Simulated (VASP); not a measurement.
Computed with LDA (Ceperley-Alder, Perdew-Zunger), VASP's LDA PAW potentials (set 64) (plane waves; VASP 6.6.1).

VASP ran on this input.

File KPOINTS:
```
K-points
0
gamma
 8 8 8
0 0 0
```

### POSCAR
```
CdSe
1
    0.0000000000     2.8083667762     2.8083667762
    2.8083667762     0.0000000000     2.8083667762
    2.8083667762     2.8083667762     0.0000000000
Cd Se
1 1
Direct
  0.0000000000   0.0000000000   0.0000000000
  0.2500000000   0.2500000000   0.2500000000
```

### INCAR
```
ALGO = Normal
EDIFF = 1E-6
EDIFFG = -0.02
ENCUT = 500
IBRION = 2
ISIF = 3
ISMEAR = 0
LASPH = .True.
LCHARG = .False.
LMAXMIX = 4
LREAL = .False.
LWAVE = .False.
NELM = 100
NSW = 40
PREC = Accurate
PSTRESS = 300
SIGMA = 0.05
SYSTEM = CdSe
```

POTCAR, in this order: Cd Se (LDA.64 set). Program: vasp_std.

What VASP printed:

File OSZICAR:
```
       N       E                     dE             d eps       ncg     rms          rms(c)
DAV:   1     0.111624110285E+03    0.11162E+03   -0.92743E+03   770   0.125E+03
DAV:   2    -0.254140365293E+01   -0.11417E+03   -0.10992E+03   859   0.303E+02
DAV:   3    -0.661727975049E+01   -0.40759E+01   -0.40683E+01   899   0.601E+01
DAV:   4    -0.663444374072E+01   -0.17164E-01   -0.17163E-01   819   0.390E+00
DAV:   5    -0.663454074170E+01   -0.97001E-04   -0.97001E-04   884   0.258E-01    0.114E+01
DAV:   6    -0.627380605504E+01    0.36073E+00   -0.64515E-01  1090   0.136E+01    0.805E+00
DAV:   7    -0.623708124197E+01    0.36725E-01   -0.22017E-01   809   0.402E+00    0.253E+00
DAV:   8    -0.623399172669E+01    0.30895E-02   -0.27304E-02   804   0.270E+00    0.299E-01
DAV:   9    -0.623361540923E+01    0.37632E-03   -0.28617E-03   834   0.879E-01    0.889E-02
DAV:  10    -0.623359514291E+01    0.20266E-04   -0.15463E-04   844   0.208E-01    0.284E-02
DAV:  11    -0.623359756408E+01   -0.24212E-05   -0.14282E-05   804   0.369E-02    0.637E-03
DAV:  12    -0.623359726388E+01    0.30020E-06   -0.27212E-06   679   0.286E-02
   1 F= 0.20611307E+01 E0= 0.20611307E+01  d E =0.206113E+01
       N       E                     dE             d eps       ncg     rms          rms(c)
DAV:   1    -0.125999714966E+02   -0.63664E+01   -0.13920E+02   874   0.171E+02    0.238E+01
DAV:   2    -0.469181932216E+01    0.79082E+01   -0.27337E+01   789   0.101E+02    0.534E+00
DAV:   3    -0.432390147300E+01    0.36792E+00   -0.14379E+00   794   0.119E+01    0.292E+00
DAV:   4    -0.423016319439E+01    0.93738E-01   -0.15208E-01   794   0.221E+00    0.152E+00
DAV:   5    -0.422427138224E+01    0.58918E-02   -0.75136E-03   989   0.145E+00    0.741E-01
DAV:   6    -0.422391203773E+01    0.35934E-03   -0.43895E-03   824   0.646E-01    0.155E-01
DAV:   7    -0.422388361670E+01    0.28421E-04   -0.36651E-04   864   0.330E-01    0.833E-02
DAV:   8    -0.422387977273E+01    0.38440E-05   -0.39199E-05   814   0.813E-02    0.201E-02
DAV:   9    -0.422387966314E+01    0.10959E-06   -0.15266E-06   432   0.216E-02
   2 F= 0.25125266E+01 E0= 0.25125266E+01  d E =0.451396E+00
       N       E                     dE             d eps       ncg     rms          rms(c)
DAV:   1    -0.929881771000E+01   -0.50749E+01   -0.72257E+01   804   0.140E+02    0.188E+01
DAV:   2    -0.630475037887E+01    0.29941E+01   -0.71228E+00   809   0.519E+01    0.937E+00
DAV:   3    -0.594653990079E+01    0.35821E+00   -0.60881E-01   854   0.117E+01    0.801E+00
DAV:   4    -0.584756137028E+01    0.98979E-01   -0.11706E-01   774   0.301E+00    0.194E+00
DAV:   5    -0.584327380586E+01    0.42876E-02   -0.49745E-03   824   0.891E-01    0.726E-01
DAV:   6    -0.584260602471E+01    0.66778E-03   -0.20456E-03   977   0.690E-01    0.199E-01
DAV:   7    -0.584266563304E+01   -0.59608E-04   -0.48618E-04   764   0.286E-01    0.580E-02
DAV:   8    -0.584266235394E+01    0.32791E-05   -0.45702E-05   879   0.108E-01    0.159E-02
DAV:   9    -0.584266220966E+01    0.14429E-06   -0.42200E-06   789   0.330E-02
   3 F= 0.19724280E+01 E0= 0.19724280E+01  d E =-.887027E-01
       N       E                     dE             d eps       ncg     rms          rms(c)
DAV:   1    -0.582241950253E+01    0.20243E-01   -0.25915E-02   854   0.248E+00    0.257E-01
DAV:   2    -0.582120491673E+01    0.12146E-02   -0.30705E-03   849   0.108E+00    0.117E-01
DAV:   3    -0.582109113043E+01    0.11379E-03   -0.27343E-04   824   0.217E-01    0.948E-02
DAV:   4    -0.582107381897E+01    0.17311E-04   -0.36100E-05   789   0.664E-02    0.105E-02
DAV:   5    -0.582107278827E+01    0.10307E-05   -0.63523E-06   774   0.500E-02    0.762E-03
DAV:   6    -0.582107275633E+01    0.31943E-07   -0.11038E-06   377   0.147E-02
   4 F= 0.19721932E+01 E0= 0.19721932E+01  d E =-.889375E-01
```

OUTCAR:
```
------------------------ aborting loop because EDIFF is reached ----------------------------------------
  FORCE on cell =-STRESS in cart. coord.  units (eV):
  Direction    XX          YY          ZZ          XY          YZ          ZX
  --------------------------------------------------------------------------------------
  Total        7.7735821      7.7735821      7.7735821      0.0000000      0.0000000      0.0000000
  in kB      299.2422725    299.2422725    299.2422725      0.0000000      0.0000000      0.0000000
  external PRESSURE =      -0.7577275 kB  Pullay stress =     300.0000000 kB
  volume of cell :       41.62
      direct lattice vectors                 reciprocal lattice vectors
    -0.000000000  2.750592642  2.750592642    -0.181779007  0.181779007  0.181779007
     2.750592642  0.000000000  2.750592642     0.181779007 -0.181779007  0.181779007
     2.750592642  2.750592642  0.000000000     0.181779007  0.181779007 -0.181779007
  FREE ENERGIE OF THE ION-ELECTRON SYSTEM (eV)
  ---------------------------------------------------
  free  energy   TOTEN  =        -5.8210727563 eV

  energy  without entropy=       -5.8210727563  energy(sigma->0) =       -5.82107276
  enthalpy is  TOTEN    =         1.9721932215 eV   P V=        7.7932659779

 reached required accuracy - stopping structural energy minimisation
```
(Selected blocks of OUTCAR.)

File CONTCAR:
```
CdSe
   1.00000000000000
    -0.0000000000000000    2.7505926418887765    2.7505926418887765
     2.7505926418887765    0.0000000000000000    2.7505926418887765
     2.7505926418887765    2.7505926418887765    0.0000000000000000
  Cd              Se
     1     1
Direct
     1.0000000000000000    1.0000000000000000    1.0000000000000000
     0.2500000000000000    0.2500000000000000    0.2500000000000000
```

Energy and stress use the plane-wave basis of the starting cell.

The compound is CdSe in the zinc blende structure, whereas wurtzite is the usual form at ambient pressure. This run relaxes it under an external pressure of 30 GPa, where real CdSe has already turned into denser phases of higher coordination, so the compressed zinc blende cell is hypothetical. Symmetry was kept, so distortions that lower it aren't found.
